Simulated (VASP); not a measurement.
# LuP (Pm-3m) in VASP: single point with PBE

Aim: the single point of LuP with PBE.

Everything below comes from runs of VASP 6.6.1. Logs are shortened: lines on timing, memory, paths and dates and some standing lists are left out, and cuts for length are marked.

## (1) The cell of the first run

The structure is cubic, space group Pm-3m (No. 221). Conventional cell: a = 3.393 Å, b = 3.393 Å, c = 3.393 Å, α = 90.00°, β = 90.00°, γ = 90.00°. Within 3.9 Å of Lu (site symmetry m-3m) lie 8 P at 2.94 Å and 6 Lu at 3.39 Å. Within 3.9 Å of P (site symmetry m-3m) lie 8 Lu at 2.94 Å and 6 P at 3.39 Å.

## (2) Single point, PBE

Contents of INCAR:

```
SYSTEM = LuP
  ALGO = Normal
  EDIFF = 1E-6
  ENCUT = 600
  GGA = PE
  GGA_COMPAT = .False.
  ISIF = 2
  ISMEAR = -1
  LASPH = .True.
  LCHARG = .True.
  LELF = .True.
  LREAL = .False.
  LVHAR = .True.
  LWAVE = .False.
  NBANDS = 22
  NELM = 120
  PREC = Accurate
  SIGMA = 0.02
```

Contents of KPOINTS:

```
k-points
0
Gamma
  6 6 6
  0 0 0
```

Contents of POSCAR:

```
LuP
1.0
    3.3927954296      0.0000000000      0.0000000000
    0.0000000000      3.3927954296      0.0000000000
    0.0000000000      0.0000000000      3.3927954296
Lu P
1 1
Direct
    0.0000000000      0.0000000000      0.0000000000
    0.5000000000      0.5000000000      0.5000000000
```

Potentials or basis: VASP PAW PBE potentials, release 64 (Lu, P).

Started as:

```
$ cat potpaw_PBE.64/Lu/POTCAR potpaw_PBE.64/P/POTCAR > POTCAR
$ mpirun -np 1 vasp_std > vasp.out
```

OUTCAR:

```text
SYSTEM = LuP
   EDIFF = 1E-6
   ENCUT = 600
   GGA = PE
   ISIF = 2
   ISMEAR = -1
   LASPH = .True.
   LREAL = .False.
   NELM = 120
   PREC = Accurate

 ion  position               nearest neighbor table
   1  0.000  0.000  0.000-   2 2.94   2 2.94   2 2.94   2 2.94   2 2.94   2 2.94   2 2.94   2 2.94

   2  0.500  0.500  0.500-   1 2.94   1 2.94   1 2.94   1 2.94   1 2.94   1 2.94   1 2.94   1 2.94

  LATTYP: Found a simple cubic cell.
 ALAT       =     3.3927954296

  Lattice vectors:

 A1 = (   3.3927954296,   0.0000000000,   0.0000000000)
 A2 = (   0.0000000000,   3.3927954296,   0.0000000000)
 A3 = (   0.0000000000,   0.0000000000,   3.3927954296)

Analysis of symmetry for initial positions (statically):
=====================================================================
 Subroutine PRICEL returns:
 Original cell was already a primitive cell.

 Routine SETGRP: Setting up the symmetry group for a
 simple cubic supercell.

 Subroutine GETGRP returns: Found 48 space group operations
 (whereof 48 operations were pure point group operations)
 out of a pool of 48 trial point group operations.

The static configuration has the point symmetry O_h .

Analysis of symmetry for dynamics (positions and initial velocities):
=====================================================================
 Subroutine PRICEL returns:
 Original cell was already a primitive cell.

 Routine SETGRP: Setting up the symmetry group for a
 simple cubic supercell.

 Subroutine GETGRP returns: Found 48 space group operations
 (whereof 48 operations were pure point group operations)
 out of a pool of 48 trial point group operations.

The dynamic configuration has the point symmetry O_h .

 Subroutine INISYM returns: Found 48 space group operations
 (whereof 48 operations are pure point group operations),
 and found     1 'primitive' translations

----------------------------------------------------------------------------------------

                                     Primitive cell

  volume of cell :      39.0547

  direct lattice vectors                    reciprocal lattice vectors
     3.392795430  0.000000000  0.000000000     0.294742203  0.000000000  0.000000000
     0.000000000  3.392795430  0.000000000     0.000000000  0.294742203  0.000000000
     0.000000000  0.000000000  3.392795430     0.000000000  0.000000000  0.294742203

  length of vectors
     3.392795430  3.392795430  3.392795430     0.294742203  0.294742203  0.294742203

  position of ions in fractional coordinates (direct lattice)
     0.000000000  0.000000000  0.000000000
     0.500000000  0.500000000  0.500000000

  ion indices of the primitive-cell ions
   primitive index   ion index
                 1           1
                 2           2

----------------------------------------------------------------------------------------

 KPOINTS: k-points

Automatic generation of k-mesh.
 Grid dimensions read from file:
 generate k-points for:    6    6    6

 Generating k-lattice:

  Cartesian coordinates                     Fractional coordinates (reciprocal lattice)
     0.049123701  0.000000000  0.000000000     0.166666667  0.000000000  0.000000000
     0.000000000  0.049123701  0.000000000     0.000000000  0.166666667  0.000000000
     0.000000000  0.000000000  0.049123701     0.000000000  0.000000000  0.166666667

  Length of vectors
     0.049123701  0.049123701  0.049123701

  Shift w.r.t. Gamma in fractional coordinates (k-lattice)
     0.000000000  0.000000000  0.000000000

 Subroutine IBZKPT returns following result:
 ===========================================

 Found     20 irreducible k-points:

 Following reciprocal coordinates:
            Coordinates               Weight
  0.000000  0.000000  0.000000      1.000000
  0.166667  0.000000  0.000000      6.000000
  0.333333  0.000000  0.000000      6.000000
  0.500000  0.000000  0.000000      3.000000
  0.166667  0.166667  0.000000     12.000000
  0.333333  0.166667  0.000000     24.000000
[... 12 lines left out ...]
  0.500000  0.500000  0.333333      6.000000
  0.500000  0.500000  0.500000      1.000000
   k-points           NKPTS =     20   k-points in BZ     NKDIM =     20   number of bands    NBANDS=     22
   number of dos      NEDOS =    301   number of ions     NIONS =      2
   total plane-waves  NPLWV =  21952
   dimension x,y,z NGX =    28 NGY =   28 NGZ =   28
   dimension x,y,z NGXF=    56 NGYF=   56 NGZF=   56
   ions per type =               1   1
   NGX,Y,Z   is equivalent  to a cutoff of  13.72, 13.72, 13.72 a.u.
   NGXF,Y,Z  is equivalent  to a cutoff of  27.44, 27.44, 27.44 a.u.
 SYSTEM =  LuP
   PREC   = accura    normal or accurate (medium, high low for compatibility)
   ISTART =      0    job   : 0-new  1-cont  2-samecut
   ICHARG =      2    charge: 1-file 2-atom 10-const
   ISPIN  =      1    spin polarized calculation?
   LNONCOLLINEAR =      F non collinear calculations
   LSORBIT =      F    spin-orbit coupling
   LASPH  =      T    aspherical Exc in radial PAW
   ENCUT  =  600.0 eV  44.10 Ry    6.64 a.u.   6.78  6.78  6.78*2*pi/ulx,y,z
   NELM   =    120;   NELMIN=  2; NELMDL= -5     # of ELM steps
   EDIFF  = 0.1E-05   stopping-criterion for ELM
   LREAL  =      F    real-space projection
   EDIFFG = 0.1E-04   stopping-criterion for IOM
   NSW    =      0    number of steps for IOM
   IBRION =     -1    ionic relax: 0-MD 1-quasi-New 2-CG
   NFREE  =      0    steps in history (QN), initial steepest desc. (CG)
   ISIF   =      2    stress and relaxation
   ISYM   =      2    0-nonsym 1-usesym 2-fastsym
   POTIM  = 0.5000    time-step for ionic-motion
   TEBEG  =    0.0;   TEEND  =   0.0 temperature during run
   PSTRESS=    0.0 pullay stress
   NELECT =      30.0000    total number of electrons
   NUPDOWN=      -1.0000    fix difference up-down
   EMIN   =  10.00;   EMAX   =-10.00  energy-range for DOS
   EFERMI =   0.00;   METHOD = LEGACY
   ISMEAR =    -1;   SIGMA  =   0.02  broadening in eV -4-tet -1-fermi 0-gaus
   EFERMI_NEDOS =   21; number of points for ismear=-14 and -15
   IALGO  =     38    algorithm
   IMIX   =      4    mixing-type and parameters
     AMIX     =   0.40;   BMIX     =  1.00
     AMIX_MAG =   1.60;   BMIX_MAG =  1.00
  volume/ion in A,a.u.               =      19.53       131.78
  Fermi-wavevector in a.u.,A,eV,Ry     =   1.499308  2.833282 30.584876  2.247925
  Thomas-Fermi vector in A             =   2.610955
   LORBIT       =      0    0 simple, 1 ext, 2 COOP (PROOUT), +10 PAW based schemes
   GGA     = PE    functional components
   LHFCALC =     F    Hartree Fock is set to
   AEXX    =    0.0000 exact exchange contribution
   IVDW    =     0    specifies the selected vdW correction
   LEPSILON=     F    determine dielectric tensor
   LRPA    =     F    only Hartree local field effects (RPA)
 non-spin polarized calculation
  energy-cutoff  :      600.00
  volume of cell :       39.05
 maximum number of plane-waves:      1328
 NGX is ok and might be reduce to    28
   NGX = 13   NGY = 13   NGZ = 13

 number of electron      30.0000019 magnetization

 Free energy of the ion-electron system (eV)
  ---------------------------------------------------
  ext. energy  EPLUGINS =         0.00000000
  ---------------------------------------------------
  free energy    TOTEN  =       -11.82270310 eV

  energy without entropy =      -11.82177192  energy(sigma->0) =      -11.82223751

 E-fermi :   5.3480     XC(G=0): -11.4563

 val. band max:        5.2528489878   @ k =   0.5000   0.3333   0.0000
 cond. band min:       5.3975740203   @ k =   0.3333   0.3333   0.0000
 fundamental gap:      0.1447250324
 Fermi energy:         5.3479588519

 k-point     1 :       0.0000    0.0000    0.0000
  band No.  band energies     occupation
      1     -51.0114      2.00000
      2     -21.5581      2.00000
      3     -21.5581      2.00000
      4     -21.5581      2.00000
      5      -6.5803      2.00000
      6       0.2446      2.00000
[... 14 lines left out ...]
     21      10.0157      0.00000
     22      15.6082      0.00000

 k-point     2 :       0.1667    0.0000    0.0000
  band No.  band energies     occupation
      1     -51.0081      2.00000
      2     -21.6483      2.00000
      3     -21.5499      2.00000
      4     -21.5499      2.00000
      5      -6.2218      2.00000
      6       0.2214      2.00000
[... 14 lines left out ...]
     21      10.4077      0.00000
     22      14.0556      0.00000

 k-point     3 :       0.3333    0.0000    0.0000
  band No.  band energies     occupation
      1     -51.0016      2.00000
      2     -21.8233      2.00000
      3     -21.5335      2.00000
      4     -21.5335      2.00000
      5      -5.3108      2.00000
      6       0.0749      2.00000
[... 14 lines left out ...]
     21      11.8734      0.00000
     22      11.9513      0.00000

 k-point     4 :       0.5000    0.0000    0.0000
  band No.  band energies     occupation
      1     -50.9984      2.00000
      2     -21.9084      2.00000
      3     -21.5252      2.00000
      4     -21.5252      2.00000
      5      -4.6316      2.00000
      6      -0.8411      2.00000
[... 14 lines left out ...]
     21      12.6093      0.00000
     22      12.6093      0.00000

 k-point     5 :       0.1667    0.1667    0.0000
  band No.  band energies     occupation
      1     -51.0049      2.00000
      2     -21.6444      2.00000
      3     -21.6322      2.00000
      4     -21.5419      2.00000
      5      -5.9014      2.00000
      6       0.2250      2.00000
[... 317 lines left out ...]
 k-point    18 :       0.5000    0.3333    0.3333
  band No.  band energies     occupation
      1     -50.9794      2.00000
      2     -21.8266      2.00000
      3     -21.7417      2.00000
      4     -21.7340      2.00000
      5      -3.6967      2.00000
      6       0.2313      2.00000
[... 14 lines left out ...]
     21      13.5079      0.00000
     22      13.8485      0.00000

 k-point    19 :       0.5000    0.5000    0.3333
  band No.  band energies     occupation
      1     -50.9763      2.00000
      2     -21.8139      2.00000
      3     -21.8139      2.00000
      4     -21.7269      2.00000
      5      -3.3699      2.00000
      6       0.2336      2.00000
[... 14 lines left out ...]
     21      13.0701      0.00000
     22      14.2896      0.00000

 k-point    20 :       0.5000    0.5000    0.5000
  band No.  band energies     occupation
      1     -50.9731      2.00000
      2     -21.8020      2.00000
      3     -21.8020      2.00000
      4     -21.8020      2.00000
      5      -2.8521      2.00000
      6       0.2552      2.00000
[... 14 lines left out ...]
     21      13.6584      0.00000
     22      13.6585      0.00000

------------------------ aborting loop because EDIFF is reached ----------------------------------------

  FORCE on cell =-STRESS in cart. coord.  units (eV):
  Direction    XX          YY          ZZ          XY          YZ          ZX
  --------------------------------------------------------------------------------------
  -------------------------------------------------------------------------------------
  Total        0.2831725      0.2831725      0.2831725     -0.0000000     -0.0000000      0.0000000
  in kB       11.6168565     11.6168565     11.6168565     -0.0000000     -0.0000000      0.0000000
  external PRESSURE =      11.6168565 kB  Pullay stress =       0.0000000 kB

 VOLUME and BASIS-vectors are now :
 -----------------------------------------------------------------------------
  energy-cutoff  :      600.00
  volume of cell :       39.05
      direct lattice vectors                 reciprocal lattice vectors
     3.392795430  0.000000000  0.000000000     0.294742203  0.000000000  0.000000000
     0.000000000  3.392795430  0.000000000     0.000000000  0.294742203  0.000000000
     0.000000000  0.000000000  3.392795430     0.000000000  0.000000000  0.294742203

 POSITION                                       TOTAL-FORCE (eV/Angst)
 -----------------------------------------------------------------------------------
      0.00000      0.00000      0.00000         0.000000      0.000000      0.000000
      1.69640      1.69640      1.69640         0.000000      0.000000      0.000000
 -----------------------------------------------------------------------------------
    total drift:                               -0.000000     -0.000000     -0.000000

  FREE ENERGIE OF THE ION-ELECTRON SYSTEM (eV)
  ---------------------------------------------------
  free  energy   TOTEN  =       -11.8227031048 eV

  energy  without entropy=      -11.8217719240  energy(sigma->0) =      -11.82223751
```

Wall time 28 s (1 thread of AMD EPYC (Zen 3), shared host); peak memory 0.15 GiB.

Results:

```yaml
Free_energy: -11.8227 eV
Pressure: 1.2 GPa
Band_gap_on_the_k_mesh: zero (bands 15 and 16 overlap by 0.63 eV)
```

Caveat: the structure was generated, so it needn't be the stable form of LuP; spin-orbit coupling is left out, which moves the levels of the heavy elements.

The gap in the log of VASP goes by the Fermi energy; the results here count the filled bands.